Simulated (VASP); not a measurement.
# PdS2 in VASP: relaxation of the atoms with PBE

Aim: the relaxation of the atoms of PdS2 with PBE.

Everything below comes from runs of VASP 6.6.1. Logs are shortened: lines on timing, memory, paths and dates and some standing lists are left out, and cuts for length are marked.

## (1) The cell of the first run

The cell holds a sheet with vacuum, 3 atoms: a = 3.908 Å, b = 3.878 Å, c = 30.000 Å, α = 90.00°, β = 90.00°, γ = 120.25°.

## (2) Relaxation of the atoms, PBE

Contents of INCAR:

```
ALGO = Normal
DIPOL = 0.5 0.5 0.333
EDIFF = 1E-6
EDIFFG = -0.001
ENCUT = 520
GGA = PE
IBRION = 2
IDIPOL = 3
ISIF = 2
ISMEAR = 1
KPAR = 4
LASPH = T
LCHARG = F
LDIPOL = T
LREAL = F
LWAVE = F
NELM = 100
NSW = 80
PREC = Accurate
SIGMA = 0.2
```

Contents of KPOINTS:

```
k-points
0
Gamma
  12 12 1
```

Contents of POSCAR:

```
PdS2
1.0
    3.9077347186      0.0000000000      0.0000000000
   -1.9538673593      3.3503555622      0.0000000000
    0.0000000000      0.0000000000     30.0000000000
Pd S
1 2
Direct
    0.3333333333      0.6666666667      0.3333333333
    0.6666666667      0.3333333333      0.3679988870
    0.6666666667      0.3333333333      0.2986677797
```

Potentials or basis: VASP PAW PBE potentials, release 64 (Pd, S).

Run with:

```console
> cat potpaw_PBE.64/Pd/POTCAR potpaw_PBE.64/S/POTCAR > POTCAR
> mpirun -np 4 vasp_std > vasp.out
```

OUTCAR:

```text
EDIFF = 1E-6
   EDIFFG = -0.001
   ENCUT = 520
   GGA = PE
   IBRION = 2
   ISIF = 2
   ISMEAR = 1
   LASPH = T
   LREAL = F
   NELM = 100
   NSW = 80
   PREC = Accurate

 ion  position               nearest neighbor table
   1  0.333  0.667  0.333-   3 2.46   2 2.46   3 2.48   3 2.48   2 2.48   2 2.48
   2  0.667  0.333  0.368-   3 2.08   1 2.46   1 2.48   1 2.48
   3  0.667  0.333  0.299-   2 2.08   1 2.46   1 2.48   1 2.48

  Warning from LATTYP: Monoclinic adjustment (A1->A3, A2->A1, A3->A2)!
  LATTYP: Found a base centered orthorhombic cell.
 ALAT       =     3.9077347186
 B/A-ratio  =     1.7147302995
 C/A-ratio  =     7.6770820335

  Lattice vectors:

 A1 = (   1.9538673593,  -3.3503555622,   0.0000000000)
 A2 = (   1.9538673593,   3.3503555622,   0.0000000000)
 A3 = (   0.0000000000,   0.0000000000,  30.0000000000)

Analysis of symmetry for initial positions (statically):
=====================================================================
 Subroutine PRICEL returns:
 Original cell was already a primitive cell.

 Routine SETGRP: Setting up the symmetry group for a
 base centered orthorhombic supercell.

 Subroutine GETGRP returns: Found  4 space group operations
 (whereof  2 operations were pure point group operations)
 out of a pool of  8 trial point group operations.

The static configuration has the point symmetry C_1h.
 The point group associated with its full space group is C_2v.

Analysis of symmetry for dynamics (positions and initial velocities):
=====================================================================
 Subroutine PRICEL returns:
 Original cell was already a primitive cell.

 Routine SETGRP: Setting up the symmetry group for a
 base centered orthorhombic supercell.

 Subroutine GETGRP returns: Found  4 space group operations
 (whereof  2 operations were pure point group operations)
 out of a pool of  8 trial point group operations.

The dynamic configuration has the point symmetry C_1h.
 The point group associated with its full space group is C_2v.

 Subroutine INISYM returns: Found  4 space group operations
 (whereof  2 operations are pure point group operations),
 and found     1 'primitive' translations

----------------------------------------------------------------------------------------

                                     Primitive cell

  volume of cell :     392.7690

  direct lattice vectors                    reciprocal lattice vectors
[... 146 lines left out ...]
  -------------------------------------------------------------------------------------
  Total        0.1879219      0.4294007     -0.1078291      0.0000000      0.0000000      0.0000000
  in kB        0.7665682      1.7516047     -0.4398549      0.0000000      0.0000000      0.0000000
  external PRESSURE =       0.6927727 kB  Pullay stress =       0.0000000 kB
[... 92 lines left out ...]
  FREE ENERGIE OF THE ION-ELECTRON SYSTEM (eV)
  ---------------------------------------------------
  free  energy   TOTEN  =       -13.2751427677 eV

  energy  without entropy=      -13.2767455339  energy(sigma->0) =      -13.27567702

[... ionic steps 4 to 21 ...]

--------------------------------------- Ionic step       22  -------------------------------------------

 number of electron      22.0000002 magnetization

------------------------ aborting loop because EDIFF is reached ----------------------------------------
[... 26 lines left out ...]
  FREE ENERGIE OF THE ION-ELECTRON SYSTEM (eV)
  ---------------------------------------------------
  free  energy   TOTEN  =       -13.2935616311 eV

  energy  without entropy=      -13.2945131997  energy(sigma->0) =      -13.29387882

 dipolmoment           0.000000      0.000000      0.000000 electrons x Angstroem

--------------------------------------- Ionic step       23  -------------------------------------------

 number of electron      22.0000002 magnetization

------------------------ aborting loop because EDIFF is reached ----------------------------------------
[... 32 lines left out ...]
--------------------------------------- Ionic step       24  -------------------------------------------

 number of electron      22.0000002 magnetization

 dipolmoment           0.000000      0.000000     -0.000000 electrons x Angstroem

 Free energy of the ion-electron system (eV)
  ---------------------------------------------------
  ext. energy  EPLUGINS =         0.00000000
  ---------------------------------------------------
  free energy    TOTEN  =       -13.29380050 eV

  energy without entropy =      -13.29467415  energy(sigma->0) =      -13.29409172

 E-fermi :  -2.6313     XC(G=0):  -1.8832

 val. band max:       -2.7061332931   @ k =   0.0833  -0.0000   0.0000
 cond. band min:      -2.5905531800   @ k =  -0.3333   0.1667   0.0000
 fundamental gap:      0.1155801131
 Fermi energy:        -2.6313426605

 k-point     1 :       0.0000    0.0000    0.0000
  band No.  band energies     occupation
      1     -19.2324      2.00000
      2     -14.6393      2.00000
      3      -8.9961      2.00000
      4      -8.7670      2.00000
      5      -8.5533      2.00000
      6      -7.2733      2.00000
      7      -6.0084      2.00000
      8      -4.6281      2.00000
      9      -3.0937      2.00515
     10      -2.9608      2.04181
     11      -2.5434      0.32933
     12      -1.9877     -0.00005
     13      -1.4906     -0.00000
     14      -0.8698     -0.00000
[... 401 lines left out ...]
      2     -14.5135      2.00000
      3      -9.2511      2.00000
      4      -8.2212      2.00000
      5      -7.8452      2.00000
      6      -7.4377      2.00000
      7      -6.0391      2.00000
      8      -5.7432      2.00000
      9      -5.5471      2.00000
     10      -4.6386      2.00000
     11      -4.5432      2.00000
     12      -2.0790     -0.00066
     13      -0.1515     -0.00000
     14       2.3119      0.00000
     15       3.1378      0.00000

 [... further k-points ...]

------------------------ aborting loop because EDIFF is reached ----------------------------------------

 vacuum level on the upper side and lower side of the slab       (xc-potential included)        -0.064        -0.065

  FORCE on cell =-STRESS in cart. coord.  units (eV):
  Direction    XX          YY          ZZ          XY          YZ          ZX
  --------------------------------------------------------------------------------------
  -------------------------------------------------------------------------------------
  Total        0.9397411      0.3891820     -0.0326574      0.0000000      0.0000000      0.0000000
  in kB        3.8333773      1.5875453     -0.1332155      0.0000000      0.0000000      0.0000000
  external PRESSURE =       1.7625690 kB  Pullay stress =       0.0000000 kB
[... 18 lines left out ...]
  FREE ENERGIE OF THE ION-ELECTRON SYSTEM (eV)
  ---------------------------------------------------
  free  energy   TOTEN  =       -13.2938005036 eV

  energy  without entropy=      -13.2946741531  energy(sigma->0) =      -13.29409172

 reached required accuracy - stopping structural energy minimisation

 vacuum level on the upper side and lower side of the slab         1.480         1.479
```

CONTCAR:

```text
PdS2
   1.00000000000000
     3.9077347186000000    0.0000000000000000    0.0000000000000000
    -1.9538673593000000    3.3503555621999999    0.0000000000000000
     0.0000000000000000    0.0000000000000000   30.0000000000000000
  Pd              S
     1     2
Direct
     0.3145624695440015    0.6291249391880119    0.3333333332999970
     0.6760520985780007    0.3521041970559926    0.3680304139585789
     0.6760520985780007    0.3521041970559926    0.2986362527414169

  0.00000000E+00  0.00000000E+00  0.00000000E+00
  0.00000000E+00  0.00000000E+00  0.00000000E+00
  0.00000000E+00  0.00000000E+00  0.00000000E+00
```

Run time: 11 min. Hardware: 4 MPI ranks of Intel Xeon Platinum 8488C (Sapphire Rapids), shared host; peak memory 0.68 GiB.

Results:

```yaml
Free_energy: -13.2938 eV
Energy_gained_by_relaxing: 6.2 meV/atom
Ionic_steps: 24
Band_gap_on_the_k_mesh: zero (bands 11 and 12 overlap by 0.05 eV)
```

The path:
```tsv
step	energy change (eV)	largest force (eV/Å)	pressure (GPa)
1	0.0000	0.0415	0.07
2	-0.0001	0.0229	0.09
3	-0.0001	0.0231	0.09
4	-0.0001	0.0272	0.09
5	-0.0003	0.0403	0.09
6	-0.0010	0.0700	0.10
7	-0.0033	0.1257	0.11
8	-0.0100	0.1461	0.15
9	-0.0166	0.2439	0.29
10	-0.0167	0.2209	0.26
11	-0.0167	0.2279	0.27
12	-0.0167	0.2279	0.27
13	-0.0168	0.2282	0.27
14	-0.0168	0.2287	0.27
15	-0.0168	0.2292	0.29
16	-0.0168	0.2318	0.29
17	-0.0169	0.2303	0.28
18	-0.0169	0.2265	0.28
19	-0.0171	0.2172	0.28
20	-0.0173	0.1975	0.27
21	-0.0178	0.1573	0.26
22	-0.0185	0.0805	0.22
23	-0.0186	0.0677	0.15
24	-0.0187	0.0007	0.18
```

Final structure:
```
Pd S
1.0
     3.90773    0.00000    0.00000
    -1.95387    3.35036    0.00000
     0.00000    0.00000   30.00000
Pd S
1 2
Direct
  0.31456 0.62912 0.33333
  0.67605 0.35210 0.36803
  0.67605 0.35210 0.29864
```

Levels at points of the mesh, in eV from the Fermi level:
```tsv
k point	band 7	band 8	band 9	band 10	band 11	band 12	band 13	band 14	band 15
(0.00, 0.00, 0.00)	-3.38	-2.00	-0.46	-0.33	0.09	0.64	1.14	1.76	3.81
(0.50, 0.00, 0.00)	-4.05	-2.99	-2.62	-2.12	-1.61	0.60	2.45	4.01	5.63
(0.00, 0.50, 0.00)	-3.94	-2.65	-2.20	-1.67	-1.44	1.15	2.19	3.75	5.54
```

The gap in the log of VASP goes by the Fermi energy; the results here count the filled bands.